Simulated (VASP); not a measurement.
Output of a VASP run:

OSZICAR:
```
       N       E                     dE             d eps       ncg     rms          rms(c)
DAV:   1     0.611905308691E+03    0.61191E+03   -0.27760E+04  1496   0.229E+03
DAV:   2     0.536017405192E+02   -0.55830E+03   -0.53533E+03  1665   0.535E+02
DAV:   3    -0.106376763667E+02   -0.64239E+02   -0.63887E+02  1733   0.193E+02
DAV:   4    -0.119959962096E+02   -0.13583E+01   -0.13572E+01  1705   0.306E+01
DAV:   5    -0.120084387313E+02   -0.12443E-01   -0.12442E-01  1747   0.283E+00    0.141E+01
DAV:   6    -0.944869603324E+01    0.25597E+01   -0.76936E+00  2444   0.470E+01    0.873E+00
DAV:   7    -0.957058966834E+01   -0.12189E+00   -0.21384E+00  1530   0.105E+01    0.538E+00
DAV:   8    -0.960734544288E+01   -0.36756E-01   -0.70344E-01  2368   0.180E+01    0.188E+00
DAV:   9    -0.954245313341E+01    0.64892E-01   -0.26376E-01  2639   0.162E+01    0.201E-01
DAV:  10    -0.954836180279E+01   -0.59087E-02   -0.54995E-02  1552   0.198E+00    0.255E-01
DAV:  11    -0.954771538515E+01    0.64642E-03   -0.28914E-03  2252   0.130E+00    0.111E-01
DAV:  12    -0.954783565518E+01   -0.12027E-03   -0.19335E-03  1730   0.397E-01    0.367E-02
DAV:  13    -0.954781818266E+01    0.17473E-04   -0.10265E-04  1976   0.137E-01    0.142E-02
DAV:  14    -0.954781712381E+01    0.10589E-05   -0.13464E-05  2283   0.710E-02    0.723E-03
DAV:  15    -0.954781657601E+01    0.54780E-06   -0.61616E-06  1988   0.302E-02    0.989E-04
DAV:  16    -0.954781666183E+01   -0.85820E-07   -0.54059E-07  1634   0.957E-03
   1 F= -.95478167E+01 E0= -.95478167E+01  d E =-.954782E+01
       N       E                     dE             d eps       ncg     rms          rms(c)
DAV:   1    -0.954780559646E+01    0.10980E-04   -0.10288E-02  1516   0.770E-01    0.202E-02
DAV:   2    -0.954784177762E+01   -0.36181E-04   -0.37971E-04  1726   0.140E-01    0.119E-02
DAV:   3    -0.954784081739E+01    0.96023E-06   -0.16809E-06  1670   0.140E-02    0.812E-03
DAV:   4    -0.954784014426E+01    0.67313E-06   -0.19325E-06  1887   0.188E-02    0.887E-04
DAV:   5    -0.954784022132E+01   -0.77066E-07   -0.87447E-07  1572   0.683E-03
   2 F= -.95478402E+01 E0= -.95478402E+01  d E =-.235595E-04
```

**OUTCAR**
```
------------------------ aborting loop because EDIFF is reached ----------------------------------------
  FORCE on cell =-STRESS in cart. coord.  units (eV):
  Direction    XX          YY          ZZ          XY          YZ          ZX
  --------------------------------------------------------------------------------------
  Total        0.0376193      0.0376193      0.0344480      0.0000000      0.0000000      0.0000000
  in kB        0.8537223      0.8537223      0.7817520      0.0000000      0.0000000      0.0000000
  external PRESSURE =       0.8297322 kB  Pullay stress =       0.0000000 kB
  volume of cell :       70.60
      direct lattice vectors                 reciprocal lattice vectors
     4.731334895  0.000000000  0.000000000     0.211356842 -0.000000000  0.000000000
     0.000000000  4.731334895  0.000000000    -0.000000000  0.211356842  0.000000000
     0.000000000  0.000000000  3.153826520     0.000000000  0.000000000  0.317075145
 POSITION                                       TOTAL-FORCE (eV/Angst)
 -----------------------------------------------------------------------------------
      0.00000      0.00000      3.15383         0.000000     -0.000000     -0.000000
      2.36567      2.36567      1.57691         0.000000     -0.000000     -0.000000
      1.43459      1.43459      0.00000         0.005390      0.005390      0.000000
      3.80025      0.93108      1.57691         0.005390     -0.005390     -0.000000
      0.93108      3.80025      1.57691        -0.005390      0.005390      0.000000
      3.29675      3.29675      3.15383        -0.005390     -0.005390     -0.000000
 -----------------------------------------------------------------------------------
    total drift:                                0.000000     -0.000000      0.000000
  FREE ENERGIE OF THE ION-ELECTRON SYSTEM (eV)
  ---------------------------------------------------
  free  energy   TOTEN  =        -9.5478402213 eV

  energy  without entropy=       -9.5478402213  energy(sigma->0) =       -9.54784022

 reached required accuracy - stopping structural energy minimisation
```
(Selected blocks of OUTCAR.)

### POSCAR
```
ZnF2
1
    4.7312060821     0.0000000000     0.0000000000
    0.0000000000     4.7312060821     0.0000000000
    0.0000000000     0.0000000000     3.1539982565
Zn F
2 4
Direct
  0.0000000000   0.0000000000   0.0000000000
  0.5000000000   0.5000000000   0.5000000000
  0.3031217467   0.3031217467   0.0000000000
  0.8031217467   0.1968782533   0.5000000000
  0.1968782533   0.8031217467   0.5000000000
  0.6968782533   0.6968782533   0.0000000000
```

Question: Reconstruct the remaining input files.

Answer: One answer among several that fit: the input of the run itself, vdW-DF-cx, plane waves, VASP's PBE PAW potentials (set 64).

### INCAR
```
AGGAC = 0.0
ALGO = Normal
EDIFF = 1E-7
EDIFFG = -0.01
ENCUT = 520
GGA = CX
IBRION = 2
ISIF = 4
ISMEAR = 0
LASPH = .TRUE.
LCHARG = .FALSE.
LMAXMIX = 4
LREAL = .FALSE.
LUSE_VDW = .TRUE.
LWAVE = .FALSE.
NELM = 100
NSW = 30
PREC = Accurate
SIGMA = 0.05
SYSTEM = ZnF2
```

**KPOINTS**
```
Automatic
0
Gamma
  5 5 7
```

POTCAR, in this order: Zn F (PBE.64 set). Program: vasp_std.

The compound is ZnF2 in the rutile structure. This run relaxes it. Symmetry was kept, so distortions that lower it aren't found.
